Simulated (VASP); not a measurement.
From VASP inputs to the unnamed code: SrZrO₃ (strained cubic perovskite)

INCAR

```
IBRION = -1
METAGGA = R2SCAN
LCHARG = .FALSE.
NSW = 0
NELM = 120
NBANDS = 28
PREC = Accurate
ALGO = Normal
LWAVE = .FALSE.
LASPH = .TRUE.
SIGMA = 0.01
ISMEAR = 0
EDIFF = 1E-7
ISIF = 2
ENCUT = 520
LREAL = .FALSE.
```

KPOINTS

```
KPOINTS created by Atomic Simulation Environment
0
Gamma
6 6 6
0 0 0
```

KPOINTS_OPT

```
special points
4
Reciprocal
0.0000000000 0.0000000000 0.0000000000 1
0.0000000000 0.5000000000 0.0000000000 1
0.5000000000 0.5000000000 0.0000000000 1
0.5000000000 0.5000000000 0.5000000000 1
```

POSCAR

```
Sr Zr O
 1.0000000000000000
     4.3135742986999999    0.0000000000000000    0.0000000000000000
     0.0000000000000000    4.3135742986999999    0.0000000000000000
     0.0000000000000000    0.0000000000000000    4.0803361820999999
 Sr  Zr  O
   1   1   3
Cartesian
  0.0000000000000000  0.0000000000000000  0.0000000000000000
  2.1567871493499999  2.1567871493499999  2.0401680910500004
  2.1567871493499999  2.1567871493499999  0.0000000000000000
  2.1567871493499999  0.0000000000000000  2.0401680910500004
  0.0000000000000000  2.1567871493499999  2.0401680910500004
```

VASP ran with the recommended PBE PAW datasets (40 valence electrons in the cell).

Problem. Write an unnamed-code input for this cell and level of theory.

Solution. 

```yaml
crystal:
  lattice:
    - [4.3135742987, 0.0, 0.0]
    - [0.0, 4.3135742987, 0.0]
    - [0.0, 0.0, 4.0803361821]
  atoms:
    - { symbol: Sr, position: [0.0, 0.0, 0.0] }
    - { symbol: Zr, position: [0.5, 0.5, 0.5] }
    - { symbol: O, position: [0.5, 0.5, 0.0] }
    - { symbol: O, position: [0.5, 0.0, 0.5] }
    - { symbol: O, position: [0.0, 0.5, 0.5] }
kpoints:
  mp_grid: { grid: [6, 6, 6] }
  band_path:
    path: [[0.0, 0.0, 0.0], [0.0, 0.5, 0.0], [0.5, 0.5, 0.0], [0.5, 0.5, 0.5]]
    npoints: 1
hamiltonian:
  xc: r2scan
scf:
  occupations: { method: fixed }
  n_extra_bands: 5
output:
  forces: true
  stress: true
  eigenvalues: true
```

Other inputs would serve too.

|  | VASP | unnamed code |
| --- | --- | --- |
| gap between bands v and c | 3.57 eV | 3.59 eV |
| least direct gap | 3.89 eV | 3.91 eV |
| pressure | -8.0 GPa | -8.3 GPa |

The two codes use different PAW datasets and cutoffs. VASP's cell holds 40 valence electrons and the unnamed code's 40. The unnamed code's stress includes a Pulay correction; VASP's doesn't.

Timing: the r2SCAN single point behind this (5 atoms in its input) took 2.7 min of wall time on one MPI rank of Intel Xeon Platinum 8488C. Launch command: `mpirun -np 1 vasp_std`. The host was shared with other jobs, which can slow a run.
